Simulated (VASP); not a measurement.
All values below come from PBE GGA, VASP's PBE PAW potentials (set 64) (plane waves; VASP).

Input for VASP

File KPOINTS:
```
K-points
0
Gamma
  15 15 15
0 0 0
```

INCAR:
```
# general
SYSTEM   =  NbN
PREC     =  Accurate
ENCUT    =  620   # plane-wave cut-off (eV)
LREAL    =  .FALSE.
LASPH    =  .TRUE.

# electronic loop
EDIFF    =  1E-6   # SCF stop (eV)
NELM     =  100
ALGO     =  Normal   # blocked Davidson
LMAXMIX  =  4   # l cut-off of mixed one-centre charges

# smearing
ISMEAR   =  1   # Methfessel-Paxton
SIGMA    =  0.1

# functional
GGA      =  PE   # PBE

# ions
IBRION   =  2
NSW      =  40
ISIF     =  3
EDIFFG   =  -0.02
PSTRESS  =  450

# output
LWAVE    =  .FALSE.
LCHARG   =  .FALSE.
```

POSCAR:
```
NbN
1
   -0.0000000000     2.1497772786     2.1497772786
    2.1497772786     0.0000000000     2.1497772786
    2.1497772786     2.1497772786     0.0000000000
Nb N
1 1
Direct
  0.0000000000   0.0000000000   0.0000000000
  0.5000000000   0.5000000000   0.5000000000
```

POTCAR, in this order: Nb_sv N (PBE.64 set). Program: vasp_std.

Output of the run:

File OUTCAR:
```
 ion  position               nearest neighbor table
   1  0.000  0.000  0.000-   2 2.15   2 2.15   2 2.15   2 2.15   2 2.15   2 2.15
   2  0.500  0.500  0.500-   1 2.15   1 2.15   1 2.15   1 2.15   1 2.15   1 2.15
  LATTYP: Found a face centered cubic cell.
 ALAT       =     4.2995545572
 Subroutine PRICEL returns:
 Original cell was already a primitive cell.
 Subroutine GETGRP returns: Found 48 space group operations
The static configuration has the point symmetry O_h .
The dynamic configuration has the point symmetry O_h .
 Subroutine INISYM returns: Found 48 space group operations
 Subroutine IBZKPT returns following result:
 Found    120 irreducible k-points:

 Following reciprocal coordinates:
            Coordinates               Weight
  0.000000  0.000000  0.000000      1.000000
  0.066667  0.000000  0.000000      8.000000
  0.133333  0.000000  0.000000      8.000000
  0.200000  0.000000  0.000000      8.000000
  0.266667  0.000000  0.000000      8.000000
  0.333333  0.000000  0.000000      8.000000
  0.400000  0.000000  0.000000      8.000000
  0.466667  0.000000  0.000000      8.000000
  0.066667  0.066667  0.000000      6.000000
  0.133333  0.066667  0.000000     24.000000
  0.200000  0.066667  0.000000     24.000000
  0.266667  0.066667  0.000000     24.000000
  0.333333  0.066667  0.000000     24.000000
  0.400000  0.066667  0.000000     24.000000
  0.466667  0.066667  0.000000     24.000000
 -0.466667  0.066667  0.000000     24.000000
 -0.400000  0.066667  0.000000     24.000000
 -0.333333  0.066667  0.000000     24.000000
 -0.266667  0.066667  0.000000     24.000000
 -0.200000  0.066667  0.000000     24.000000
 -0.133333  0.066667  0.000000     24.000000
 -0.066667  0.066667  0.000000     12.000000
  0.133333  0.133333  0.000000      6.000000
  0.200000  0.133333  0.000000     24.000000
...
```

### OSZICAR
```
       N       E                     dE             d eps       ncg     rms          rms(c)
DAV:   1     0.192466736299E+03    0.19247E+03   -0.11614E+04  3120   0.169E+03
DAV:   2    -0.116634981907E+02   -0.20413E+03   -0.19723E+03  3543   0.548E+02
DAV:   3    -0.230959696147E+02   -0.11432E+02   -0.10892E+02  4436   0.112E+02
DAV:   4    -0.238118320241E+02   -0.71586E+00   -0.71371E+00  4726   0.273E+01
DAV:   5    -0.238347600749E+02   -0.22928E-01   -0.22823E-01  4685   0.387E+00    0.138E+01
DAV:   6    -0.204940050643E+02    0.33408E+01   -0.14885E+01  5142   0.405E+01    0.469E+00
DAV:   7    -0.204019555664E+02    0.92049E-01   -0.66111E-01  4317   0.986E+00    0.305E+00
DAV:   8    -0.203966857663E+02    0.52698E-02   -0.16207E-01  4326   0.442E+00    0.933E-01
DAV:   9    -0.203923214168E+02    0.43643E-02   -0.38544E-02  4421   0.206E+00    0.475E-01
DAV:  10    -0.203924535838E+02   -0.13217E-03   -0.24334E-03  4253   0.703E-01    0.168E-01
DAV:  11    -0.203923504410E+02    0.10314E-03   -0.68792E-04  4003   0.271E-01    0.361E-02
DAV:  12    -0.203923495081E+02    0.93289E-06   -0.31461E-05  4389   0.798E-02    0.767E-03
DAV:  13    -0.203923497593E+02   -0.25123E-06   -0.11490E-06  2773   0.161E-02
   1 F= -.14811346E+02 E0= -.14811320E+02  d E =-.148113E+02
       N       E                     dE             d eps       ncg     rms          rms(c)
DAV:   1    -0.216905815721E+02   -0.12982E+01   -0.84344E+01  3229   0.140E+02    0.157E+01
DAV:   2    -0.196549647062E+02    0.20356E+01   -0.46791E+00  3847   0.364E+01    0.504E+00
DAV:   3    -0.192538096811E+02    0.40116E+00   -0.28144E+00  5010   0.181E+01    0.295E+00
DAV:   4    -0.193047507934E+02   -0.50941E-01   -0.10111E-01  4241   0.423E+00    0.126E+00
DAV:   5    -0.193333530868E+02   -0.28602E-01   -0.62752E-02  5733   0.222E+00    0.874E-01
DAV:   6    -0.193460565310E+02   -0.12703E-01   -0.23049E-02  5956   0.130E+00    0.219E-01
DAV:   7    -0.193457267053E+02    0.32983E-03   -0.77245E-04  3449   0.364E-01    0.663E-02
DAV:   8    -0.193456802971E+02    0.46408E-04   -0.31880E-04  5389   0.129E-01    0.276E-02
DAV:   9    -0.193456843872E+02   -0.40901E-05   -0.76563E-06  3563   0.356E-02    0.177E-02
DAV:  10    -0.193456816194E+02    0.27678E-05   -0.31471E-06  3330   0.261E-02    0.414E-03
DAV:  11    -0.193456814891E+02    0.13030E-06   -0.41995E-07  1695   0.837E-03
   2 F= -.14485805E+02 E0= -.14485784E+02  d E =0.325541E+00
       N       E                     dE             d eps       ncg     rms          rms(c)
DAV:   1    -0.214456748678E+02   -0.21000E+01   -0.48380E+01  3265   0.110E+02    0.932E+00
DAV:   2    -0.205048113967E+02    0.94086E+00   -0.38349E+00  4289   0.294E+01    0.414E+00
DAV:   3    -0.202082184552E+02    0.29659E+00   -0.13711E+00  5679   0.133E+01    0.130E+00
DAV:   4    -0.202289467221E+02   -0.20728E-01   -0.41295E-02  4003   0.191E+00    0.791E-01
DAV:   5    -0.202458744341E+02   -0.16928E-01   -0.27243E-02  5606   0.952E-01    0.396E-01
DAV:   6    -0.202517960492E+02   -0.59216E-02   -0.56830E-03  5503   0.843E-01    0.228E-01
DAV:   7    -0.202525388863E+02   -0.74284E-03   -0.23105E-03  5987   0.348E-01    0.375E-02
DAV:   8    -0.202525386387E+02    0.24760E-06   -0.42141E-05  3518   0.669E-02    0.209E-02
DAV:   9    -0.202525425350E+02   -0.38963E-05   -0.38150E-06  4284   0.196E-02    0.464E-03
DAV:  10    -0.202525428519E+02   -0.31689E-06   -0.92072E-07  2500   0.766E-03
   3 F= -.14841791E+02 E0= -.14841778E+02  d E =-.304457E-01
       N       E                     dE             d eps       ncg     rms          rms(c)
DAV:   1    -0.202460841876E+02    0.64583E-02   -0.66576E-03  3170   0.126E+00    0.119E-01
DAV:   2    -0.202459350850E+02    0.14910E-03   -0.46044E-04  4001   0.336E-01    0.440E-02
DAV:   3    -0.202458990027E+02    0.36082E-04   -0.18839E-04  5801   0.154E-01    0.196E-02
DAV:   4    -0.202459035052E+02   -0.45024E-05   -0.54920E-06  4022   0.265E-02    0.101E-02
DAV:   5    -0.202459090564E+02   -0.55513E-05   -0.10054E-05  4845   0.207E-02    0.372E-03
DAV:   6    -0.202459091769E+02   -0.12051E-06   -0.17973E-07  1679   0.415E-03
   4 F= -.14841851E+02 E0= -.14841838E+02  d E =-.305053E-01
```

File OUTCAR:
```
------------------------ aborting loop because EDIFF is reached ----------------------------------------
  FORCE on cell =-STRESS in cart. coord.  units (eV):
  Direction    XX          YY          ZZ          XY          YZ          ZX
  --------------------------------------------------------------------------------------
  Total        5.3902803      5.3902803      5.3902803      0.0000000      0.0000000     -0.0000000
  in kB      448.8527146    448.8527146    448.8527146      0.0000000      0.0000000     -0.0000000
  external PRESSURE =      -1.1472854 kB  Pullay stress =     450.0000000 kB
  volume of cell :       19.24
      direct lattice vectors                 reciprocal lattice vectors
    -0.000000000  2.126813270  2.126813270    -0.235093512  0.235093512  0.235093512
     2.126813270  0.000000000  2.126813270     0.235093512 -0.235093512  0.235093512
     2.126813270  2.126813270 -0.000000000     0.235093512  0.235093512 -0.235093512
  FREE ENERGIE OF THE ION-ELECTRON SYSTEM (eV)
  ---------------------------------------------------
  free  energy   TOTEN  =       -20.2459091769 eV

  energy  without entropy=      -20.2458708258  energy(sigma->0) =      -20.24589639
  enthalpy is  TOTEN    =       -14.8418510557 eV   P V=        5.4040581212

 reached required accuracy - stopping structural energy minimisation
```
(Selected blocks of OUTCAR.)

CONTCAR:
```
NbN
   1.00000000000000
    -0.0000000000000000    2.1268132701283222    2.1268132701283222
     2.1268132701283222    0.0000000000000000    2.1268132701283222
     2.1268132701283222    2.1268132701283222   -0.0000000000000000
  Nb              N
     1     1
Direct
     1.0000000000000000    0.0000000000000000    1.0000000000000000
     0.5000000000000000    0.5000000000000000    0.5000000000000000
```

Energy and stress use the plane-wave basis of the starting cell.

The compound is NbN in the rock salt structure, the cubic δ form, which competes with hexagonal ones. This run relaxes it under an external pressure of 45 GPa. Symmetry was kept, so distortions that lower it aren't found. VASP warned that the highest band is occupied, so more bands are needed.
